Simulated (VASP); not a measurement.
# V in VASP: single point with PBEsol

Aim: the single point of V with PBEsol.

Program: VASP 6.6.1. These are calculated values, not measurements. Logs are shortened: lines on timing, memory, paths and dates and some standing lists are left out, and cuts for length are marked.

## 1. The cell of the first run

The cell holds a slab with vacuum, 1 atom: a = 2.680 Å, b = 2.680 Å, c = 14.000 Å, α = 90.00°, β = 90.00°, γ = 120.00°.

## 2. Single point, PBEsol, collinear spin, ferromagnetic start

The input, INCAR:

```
SYSTEM = V
ALGO = Normal
EDIFF = 1E-6
ENCUT = 520
GGA = PS
ISIF = 2
ISMEAR = -1
ISPIN = 2
LASPH = .True.
LCHARG = .False.
LMAXMIX = 4
LORBIT = 11
LREAL = .False.
LWAVE = .False.
MAGMOM = 0.9
NBANDS = 16
NELM = 150
NUPDOWN = 0.9
PREC = Accurate
SIGMA = 0.1
```

The input, KPOINTS:

```
k-points
0
Gamma
  23 23 1
  0 0 0
```

The input, POSCAR:

```
V
1.0
    2.6800000000      0.0000000000      0.0000000000
   -1.3400000000      2.3209480000      0.0000000000
    0.0000000000      0.0000000000     14.0000000000
V
1
Direct
    0.0000000000      0.0000000000      0.5000000000
```

Potentials or basis: VASP PAW PBE potentials, release 64 (V_sv).

Launch:

```
$ cat potpaw_PBE.64/V_sv/POTCAR > POTCAR
$ mpirun -np 1 vasp_std > vasp.out
```

OUTCAR:

```text
SYSTEM = V
   EDIFF = 1E-6
   ENCUT = 520
   GGA = PS
   ISIF = 2
   ISMEAR = -1
   ISPIN = 2
   LASPH = .True.
   LORBIT = 11
   LREAL = .False.
   NELM = 150
   NUPDOWN = 0.9
   PREC = Accurate

 ion  position               nearest neighbor table
   1  0.000  0.000  0.500-

  LATTYP: Found a hexagonal cell.
 ALAT       =     2.6800000000
 C/A-ratio  =     5.2238805970

  Lattice vectors:

 A1 = (   2.6800000000,   0.0000000000,   0.0000000000)
 A2 = (  -1.3400000000,   2.3209480000,   0.0000000000)
 A3 = (   0.0000000000,   0.0000000000,  14.0000000000)

Analysis of symmetry for initial positions (statically):
=====================================================================
 Subroutine PRICEL returns:
 Original cell was already a primitive cell.

 Routine SETGRP: Setting up the symmetry group for a
 hexagonal supercell.

 Subroutine GETGRP returns: Found 24 space group operations
 (whereof 24 operations were pure point group operations)
 out of a pool of 24 trial point group operations.

The static configuration has the point symmetry D_6h.

Analysis of symmetry for dynamics (positions and initial velocities):
=====================================================================
 Subroutine PRICEL returns:
 Original cell was already a primitive cell.

 Routine SETGRP: Setting up the symmetry group for a
 hexagonal supercell.

 Subroutine GETGRP returns: Found 24 space group operations
 (whereof 24 operations were pure point group operations)
 out of a pool of 24 trial point group operations.

The dynamic configuration has the point symmetry D_6h.

Analysis of structural, dynamic, and magnetic symmetry:
=====================================================================
 Subroutine PRICEL returns:
 Original cell was already a primitive cell.

 Routine SETGRP: Setting up the symmetry group for a
 hexagonal supercell.

 Subroutine GETGRP returns: Found 24 space group operations
 (whereof 24 operations were pure point group operations)
 out of a pool of 24 trial point group operations.

The overall configuration has the point symmetry D_6h.

 Subroutine INISYM returns: Found 24 space group operations
 (whereof 24 operations are pure point group operations),
 and found     1 'primitive' translations

----------------------------------------------------------------------------------------

                                     Primitive cell

  volume of cell :      87.0820

  direct lattice vectors                    reciprocal lattice vectors
     2.680000000  0.000000000  0.000000000     0.373134328  0.215429213  0.000000000
    -1.340000000  2.320948000  0.000000000     0.000000000  0.430858425  0.000000000
     0.000000000  0.000000000 14.000000000     0.000000000  0.000000000  0.071428571

  length of vectors
     2.680000000  2.679999929 14.000000000     0.430858414  0.430858425  0.071428571

  position of ions in fractional coordinates (direct lattice)
     0.000000000  0.000000000  0.500000000

  ion indices of the primitive-cell ions
   primitive index   ion index
                 1           1

----------------------------------------------------------------------------------------

 KPOINTS: k-points

Automatic generation of k-mesh.
 Grid dimensions read from file:
 generate k-points for:   23   23    1

 Generating k-lattice:

  Cartesian coordinates                     Fractional coordinates (reciprocal lattice)
     0.016223232  0.009366488  0.000000000     0.043478261  0.000000000  0.000000000
     0.000000000  0.018732975  0.000000000     0.000000000  0.043478261  0.000000000
     0.000000000  0.000000000  0.071428571     0.000000000  0.000000000  1.000000000

  Length of vectors
     0.018732975  0.018732975  0.071428571

  Shift w.r.t. Gamma in fractional coordinates (k-lattice)
     0.000000000  0.000000000  0.000000000

 Subroutine IBZKPT returns following result:
 ===========================================

 Found     56 irreducible k-points:

 Following reciprocal coordinates:
            Coordinates               Weight
  0.000000  0.000000  0.000000      1.000000
  0.043478  0.000000  0.000000      6.000000
  0.086957  0.000000  0.000000      6.000000
  0.130435  0.000000  0.000000      6.000000
  0.173913  0.000000  0.000000      6.000000
  0.217391  0.000000  0.000000      6.000000
[... 16 lines left out ...]
  0.478261  0.043478  0.000000      6.000000
  0.086957  0.086957  0.000000      6.000000
 [... further k-points ...]
   k-points           NKPTS =     56   k-points in BZ     NKDIM =     56   number of bands    NBANDS=     16
   number of dos      NEDOS =    301   number of ions     NIONS =      1
   total plane-waves  NPLWV =  43200
   dimension x,y,z NGX =    20 NGY =   20 NGZ =  108
   dimension x,y,z NGXF=    40 NGYF=   40 NGZF=  216
   ions per type =               1
   NGX,Y,Z   is equivalent  to a cutoff of  12.41, 12.41, 12.82 a.u.
   NGXF,Y,Z  is equivalent  to a cutoff of  24.81, 24.81, 25.65 a.u.
 SYSTEM =  V
   PREC   = accura    normal or accurate (medium, high low for compatibility)
   ISTART =      0    job   : 0-new  1-cont  2-samecut
   ICHARG =      2    charge: 1-file 2-atom 10-const
   ISPIN  =      2    spin polarized calculation?
   LNONCOLLINEAR =      F non collinear calculations
   LSORBIT =      F    spin-orbit coupling
   LASPH  =      T    aspherical Exc in radial PAW
   ENCUT  =  520.0 eV  38.22 Ry    6.18 a.u.   4.98  4.98 26.03*2*pi/ulx,y,z
   NELM   =    150;   NELMIN=  2; NELMDL= -5     # of ELM steps
   EDIFF  = 0.1E-05   stopping-criterion for ELM
   LREAL  =      F    real-space projection
   EDIFFG = 0.1E-04   stopping-criterion for IOM
   NSW    =      0    number of steps for IOM
   IBRION =     -1    ionic relax: 0-MD 1-quasi-New 2-CG
   NFREE  =      0    steps in history (QN), initial steepest desc. (CG)
   ISIF   =      2    stress and relaxation
   ISYM   =      2    0-nonsym 1-usesym 2-fastsym
   POTIM  = 0.5000    time-step for ionic-motion
   TEBEG  =    0.0;   TEEND  =   0.0 temperature during run
   PSTRESS=    0.0 pullay stress
   NELECT =      13.0000    total number of electrons
   NUPDOWN=       0.9000    fix difference up-down
   EMIN   =  10.00;   EMAX   =-10.00  energy-range for DOS
   EFERMI =   0.00;   METHOD = LEGACY
   ISMEAR =    -1;   SIGMA  =   0.10  broadening in eV -4-tet -1-fermi 0-gaus
   EFERMI_NEDOS =   21; number of points for ismear=-14 and -15
   IALGO  =     38    algorithm
   IMIX   =      4    mixing-type and parameters
     AMIX     =   0.40;   BMIX     =  1.00
     AMIX_MAG =   1.60;   BMIX_MAG =  1.00
  volume/ion in A,a.u.               =      87.08       587.66
  Fermi-wavevector in a.u.,A,eV,Ry     =   0.868453  1.641139 10.261669  0.754211
  Thomas-Fermi vector in A             =   1.987134
   LORBIT       =     11    0 simple, 1 ext, 2 COOP (PROOUT), +10 PAW based schemes
   GGA     = PS    functional components
   LHFCALC =     F    Hartree Fock is set to
   AEXX    =    0.0000 exact exchange contribution
   IVDW    =     0    specifies the selected vdW correction
   LEPSILON=     F    determine dielectric tensor
   LRPA    =     F    only Hartree local field effects (RPA)
 spin polarized calculation
  energy-cutoff  :      520.00
  volume of cell :       87.08
 maximum number of plane-waves:      2393
 NGX is ok and might be reduce to    20
   NGX =  9   NGY =  9   NGZ = 53

 number of electron      13.0000010 magnetization       0.9000001

 Free energy of the ion-electron system (eV)
  ---------------------------------------------------
  ext. energy  EPLUGINS =         0.00000000
  ---------------------------------------------------
  free energy    TOTEN  =        -7.07977668 eV

  energy without entropy =       -6.99406470  energy(sigma->0) =       -7.03692069

 E-fermi :  -2.3666     XC(G=0):  -3.5035

 val. band max:       -2.2881547740   @ k =   0.2609   0.0435   0.0000
 cond. band min:      -2.3654728605   @ k =   0.3478   0.3043   0.0000
 fundamental gap:     -0.0773180865
 Fermi energy:        -2.2857299841

 spin component 1

 k-point     1 :       0.0000    0.0000    0.0000
  band No.  band energies     occupation
      1     -66.5342      1.00000
      2     -40.6407      1.00000
      3     -40.0173      1.00000
      4     -40.0173      1.00000
      5      -7.0366      1.00000
      6      -3.3458      0.99998
[... 8 lines left out ...]
     15       6.2981      0.00000
     16       7.1873      0.00000

 k-point     2 :       0.0435    0.0000    0.0000
  band No.  band energies     occupation
      1     -66.5321      1.00000
      2     -40.6389      1.00000
      3     -40.0299      1.00000
      4     -40.0202      1.00000
      5      -6.9698      1.00000
      6      -3.3177      0.99997
[... 8 lines left out ...]
     15       6.3610      0.00000
     16       7.2317      0.00000

 k-point     3 :       0.0870    0.0000    0.0000
  band No.  band energies     occupation
      1     -66.5258      1.00000
      2     -40.6337      1.00000
      3     -40.0664      1.00000
      4     -40.0285      1.00000
      5      -6.7725      1.00000
      6      -3.2353      0.99992
[... 8 lines left out ...]
     15       6.5479      0.00000
     16       7.3650      0.00000

 k-point     4 :       0.1304    0.0000    0.0000
  band No.  band energies     occupation
      1     -66.5158      1.00000
      2     -40.6254      1.00000
      3     -40.1240      1.00000
      4     -40.0417      1.00000
      5      -6.4551      1.00000
      6      -3.1066      0.99973
[... 8 lines left out ...]
     15       6.8539      0.00000
     16       7.5874      0.00000
[... 324 lines left out ...]
 k-point    22 :       0.4348    0.0435    0.0000
  band No.  band energies     occupation
      1     -66.4189      1.00000
      2     -40.6569      1.00000
      3     -40.5453      1.00000
      4     -40.1741      1.00000
      5      -4.7720      1.00000
      6      -3.6358      1.00000
[... 8 lines left out ...]
     15       8.9520      0.00000
     16       9.0912      0.00000

 k-point    23 :       0.4783    0.0435    0.0000
  band No.  band energies     occupation
      1     -66.4167      1.00000
      2     -40.6685      1.00000
      3     -40.5435      1.00000
      4     -40.1770      1.00000
      5      -4.7897      1.00000
      6      -3.6560      1.00000
[... 8 lines left out ...]
     15       9.0819      0.00000
     16       9.9485      0.00000

 k-point    24 :       0.0870    0.0870    0.0000
  band No.  band energies     occupation
      1     -66.5101      1.00000
      2     -40.6207      1.00000
      3     -40.1540      1.00000
      4     -40.0520      1.00000
      5      -6.2679      1.00000
      6      -3.0279      0.99940
[... 8 lines left out ...]
     15       7.0352      0.00000
     16       7.7213      0.00000

 [... further k-points ...]

 spin component 2

 k-point     1 :       0.0000    0.0000    0.0000
  band No.  band energies     occupation
      1     -65.9484      1.00000
      2     -40.0953      1.00000
      3     -39.4127      1.00000
      4     -39.4127      1.00000
      5      -6.5095      1.00000
      6      -2.5978      0.90989
[... 8 lines left out ...]
     15       6.5194      0.00000
     16       7.4845      0.00000

 k-point     2 :       0.0435    0.0000    0.0000
  band No.  band energies     occupation
      1     -65.9462      1.00000
      2     -40.0935      1.00000
      3     -39.4253      1.00000
      4     -39.4156      1.00000
      5      -6.4426      1.00000
      6      -2.5687      0.88308
[... 8 lines left out ...]
     15       6.5825      0.00000
     16       7.5287      0.00000

 k-point     3 :       0.0870    0.0000    0.0000
  band No.  band energies     occupation
      1     -65.9399      1.00000
      2     -40.0883      1.00000
      3     -39.4619      1.00000
      4     -39.4239      1.00000
      5      -6.2453      1.00000
      6      -2.4840      0.76388
[... 8 lines left out ...]
     15       6.7699      0.00000
     16       7.6615      0.00000

 k-point     4 :       0.1304    0.0000    0.0000
  band No.  band energies     occupation
      1     -65.9300      1.00000
      2     -40.0800      1.00000
      3     -39.5197      1.00000
      4     -39.4371      1.00000
      5      -5.9276      1.00000
      6      -2.3529      0.46598
[... 8 lines left out ...]
     15       7.0766      0.00000
     16       7.8829      0.00000
[... 324 lines left out ...]
 k-point    22 :       0.4348    0.0435    0.0000
  band No.  band energies     occupation
      1     -65.8330      1.00000
      2     -40.0541      1.00000
      3     -39.9993      1.00000
      4     -39.5697      1.00000
      5      -4.1845      1.00000
      6      -3.1796      0.99971
[... 8 lines left out ...]
     15       9.1615      0.00000
     16       9.3351      0.00000

 k-point    23 :       0.4783    0.0435    0.0000
  band No.  band energies     occupation
      1     -65.8308      1.00000
      2     -40.0657      1.00000
      3     -39.9975      1.00000
      4     -39.5726      1.00000
      5      -4.2016      1.00000
      6      -3.2003      0.99976
[... 8 lines left out ...]
     15       9.2677      0.00000
     16      10.1186      0.00000

 k-point    24 :       0.0870    0.0870    0.0000
  band No.  band energies     occupation
      1     -65.9243      1.00000
      2     -40.0752      1.00000
      3     -39.5498      1.00000
      4     -39.4474      1.00000
      5      -5.7404      1.00000
      6      -2.2705      0.27674
[... 8 lines left out ...]
     15       7.2583      0.00000
     16       8.0163      0.00000

 [... further k-points ...]
[... 5 lines left out ...]
  --------------------------------------------------------------------------------------
  -------------------------------------------------------------------------------------
  Total       -3.2268856     -3.2268854     -0.0045024      0.0000000     -0.0000000      0.0000000
  in kB      -59.3698448    -59.3698406     -0.0828369      0.0000000     -0.0000000      0.0000000
  external PRESSURE =     -39.6075074 kB  Pullay stress =       0.0000000 kB

 VOLUME and BASIS-vectors are now :
 -----------------------------------------------------------------------------
  energy-cutoff  :      520.00
  volume of cell :       87.08
      direct lattice vectors                 reciprocal lattice vectors
     2.680000000  0.000000000  0.000000000     0.373134328  0.215429213  0.000000000
    -1.340000000  2.320948000  0.000000000     0.000000000  0.430858425  0.000000000
     0.000000000  0.000000000 14.000000000     0.000000000  0.000000000  0.071428571

 POSITION                                       TOTAL-FORCE (eV/Angst)
 -----------------------------------------------------------------------------------
      0.00000      0.00000      7.00000         0.000000      0.000000      0.000000
 -----------------------------------------------------------------------------------
    total drift:                               -0.000000      0.000000      0.000000

  FREE ENERGIE OF THE ION-ELECTRON SYSTEM (eV)
  ---------------------------------------------------
  free  energy   TOTEN  =        -7.0797766771 eV

  energy  without entropy=       -6.9940647032  energy(sigma->0) =       -7.03692069

 total charge

# of ion       s       p       d       tot
------------------------------------------
    1        2.315   6.097   3.004  11.416

 magnetization (x)

# of ion       s       p       d       tot
------------------------------------------
    1        0.016   0.040   0.583   0.639
```

Wall time 2.1 min (1 thread of Intel Xeon Platinum 8375C at 2.90GHz (Ice Lake), shared host); peak memory 0.29 GiB.

What came out:

```
Free energy                                           : -7.0798 eV
Net moment                                            : 0.90 μB per cell
Site moments                                          : V +0.64 μB
Valence electrons inside the program's atomic spheres : V 11.42
```

Caveat: the PAW data sets were made with another functional, which shifts forces and pressure a little; the total moment is fixed, so each spin has its own Fermi level.
